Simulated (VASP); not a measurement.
Calculation: PBE GGA, VASP's PBE PAW potentials (set 64) (plane waves; VASP).

A VASP calculation is set up with these files.

INCAR:
```
# general
SYSTEM  = NbC
PREC    = Accurate
ENCUT   = 520
LREAL   = F
LASPH   = T

# electronic loop
EDIFF   = 1E-6
NELM    = 100
ALGO    = Normal
LMAXMIX = 4

# smearing
ISMEAR  = 1
SIGMA   = 0.1

# functional
GGA     = PE

# ions
IBRION  = 2
NSW     = 60
ISIF    = 3
EDIFFG  = -0.01

# output
LWAVE   = F
LCHARG  = F
```

### POSCAR
```
NbC
1
    0.0000000000     2.2350000000     2.2350000000
    2.2350000000     0.0000000000     2.2350000000
    2.2350000000     2.2350000000     0.0000000000
Nb C
1 1
Direct
  0.0000000000   0.0000000000   0.0000000000
  0.5000000000   0.5000000000   0.5000000000
```

File KPOINTS:
```
Automatic mesh
0
Gamma
13 13 13
0 0 0
```

POTCAR, in this order: Nb_sv C (PBE.64 set). Program: vasp_std.

The resulting files:

File OSZICAR:
```
       N       E                     dE             d eps       ncg     rms          rms(c)
DAV:   1     0.153125608925E+03    0.15313E+03   -0.92813E+03  2024   0.142E+03
DAV:   2    -0.142448935664E+02   -0.16737E+03   -0.16061E+03  2272   0.501E+02
DAV:   3    -0.237368279626E+02   -0.94919E+01   -0.89437E+01  2976   0.945E+01
DAV:   4    -0.242946319246E+02   -0.55780E+00   -0.55215E+00  3036   0.231E+01
DAV:   5    -0.243154785066E+02   -0.20847E-01   -0.20848E-01  3180   0.368E+00    0.131E+01
DAV:   6    -0.206762584999E+02    0.36392E+01   -0.19280E+01  3132   0.386E+01    0.393E+00
DAV:   7    -0.205496231745E+02    0.12664E+00   -0.76193E-01  2860   0.933E+00    0.233E+00
DAV:   8    -0.205466874772E+02    0.29357E-02   -0.11040E-01  3024   0.396E+00    0.670E-01
DAV:   9    -0.205446882457E+02    0.19992E-02   -0.15342E-02  2820   0.126E+00    0.315E-01
DAV:  10    -0.205450990057E+02   -0.41076E-03   -0.11727E-03  3172   0.445E-01    0.762E-02
DAV:  11    -0.205450609895E+02    0.38016E-04   -0.24811E-04  2668   0.121E-01    0.211E-02
DAV:  12    -0.205450617339E+02   -0.74441E-06   -0.17390E-05  3192   0.535E-02    0.577E-03
DAV:  13    -0.205450613734E+02    0.36054E-06   -0.43489E-07  1700   0.871E-03
   1 F= -.20545061E+02 E0= -.20545212E+02  d E =-.205451E+02
       N       E                     dE             d eps       ncg     rms          rms(c)
DAV:   1    -0.206169164898E+02   -0.71855E-01   -0.26704E+00  2144   0.261E+01    0.219E+00
DAV:   2    -0.205524247552E+02    0.64492E-01   -0.25468E-01  2584   0.752E+00    0.831E-01
DAV:   3    -0.205388734075E+02    0.13551E-01   -0.39805E-02  3376   0.202E+00    0.227E-01
DAV:   4    -0.205393859124E+02   -0.51250E-03   -0.84641E-03  3384   0.825E-01    0.216E-01
DAV:   5    -0.205401420069E+02   -0.75609E-03   -0.61527E-04  3360   0.207E-01    0.124E-01
DAV:   6    -0.205407187276E+02   -0.57672E-03   -0.17452E-03  3728   0.326E-01    0.250E-02
DAV:   7    -0.205407112200E+02    0.75076E-05   -0.42850E-05  2428   0.656E-02    0.100E-02
DAV:   8    -0.205407093910E+02    0.18290E-05   -0.83733E-06  3352   0.302E-02    0.812E-03
DAV:   9    -0.205407108198E+02   -0.14288E-05   -0.70328E-07  1288   0.124E-02    0.112E-03
DAV:  10    -0.205407108269E+02   -0.70700E-08   -0.11839E-07  1192   0.522E-03
   2 F= -.20540711E+02 E0= -.20540842E+02  d E =0.435055E-02
       N       E                     dE             d eps       ncg     rms          rms(c)
DAV:   1    -0.205811003411E+02   -0.40390E-01   -0.11907E+00  2120   0.173E+01    0.152E+00
DAV:   2    -0.205512385920E+02    0.29862E-01   -0.10365E-01  2488   0.487E+00    0.543E-01
DAV:   3    -0.205454780549E+02    0.57605E-02   -0.20770E-02  3424   0.146E+00    0.168E-01
DAV:   4    -0.205459190061E+02   -0.44095E-03   -0.23750E-03  3496   0.424E-01    0.141E-01
DAV:   5    -0.205465171638E+02   -0.59816E-03   -0.10031E-03  3672   0.237E-01    0.455E-02
DAV:   6    -0.205465754839E+02   -0.58320E-04   -0.14771E-04  2332   0.108E-01    0.204E-02
DAV:   7    -0.205465687568E+02    0.67271E-05   -0.69693E-05  3708   0.990E-02    0.114E-02
DAV:   8    -0.205465695086E+02   -0.75173E-06   -0.34416E-06  2080   0.245E-02
   3 F= -.20546570E+02 E0= -.20546714E+02  d E =-.150814E-02
```

OUTCAR:
```
------------------------ aborting loop because EDIFF is reached ----------------------------------------
  FORCE on cell =-STRESS in cart. coord.  units (eV):
  Direction    XX          YY          ZZ          XY          YZ          ZX
  --------------------------------------------------------------------------------------
  Total        0.0018140      0.0018140      0.0018140      0.0000000      0.0000000      0.0000000
  in kB        0.1290644      0.1290644      0.1290644      0.0000000      0.0000000      0.0000000
  external PRESSURE =       0.1290644 kB  Pullay stress =       0.0000000 kB
  volume of cell :       22.52
      direct lattice vectors                 reciprocal lattice vectors
     0.000000000  2.241305701  2.241305701    -0.223084249  0.223084249  0.223084249
     2.241305701 -0.000000000  2.241305701     0.223084249 -0.223084249  0.223084249
     2.241305701  2.241305701 -0.000000000     0.223084249  0.223084249 -0.223084249
  FREE ENERGIE OF THE ION-ELECTRON SYSTEM (eV)
  ---------------------------------------------------
  free  energy   TOTEN  =       -20.5465695086 eV

  energy  without entropy=      -20.5470016634  energy(sigma->0) =      -20.54671356

 reached required accuracy - stopping structural energy minimisation
```
(Selected blocks of OUTCAR.)

### CONTCAR
```
NbC
   1.00000000000000
     0.0000000000000000    2.2413057009954342    2.2413057009954342
     2.2413057009954342   -0.0000000000000000    2.2413057009954342
     2.2413057009954342    2.2413057009954342   -0.0000000000000000
  Nb              C
     1     1
Direct
     0.0000000000000000    0.0000000000000000    0.0000000000000000
     0.5000000000000000    0.5000000000000000    0.5000000000000000
```

The compound is NbC in the rock salt structure. This run relaxes it. Symmetry was kept, so distortions that lower it aren't found. The electron count is odd and the run is not spin-polarised, which forces a metal.
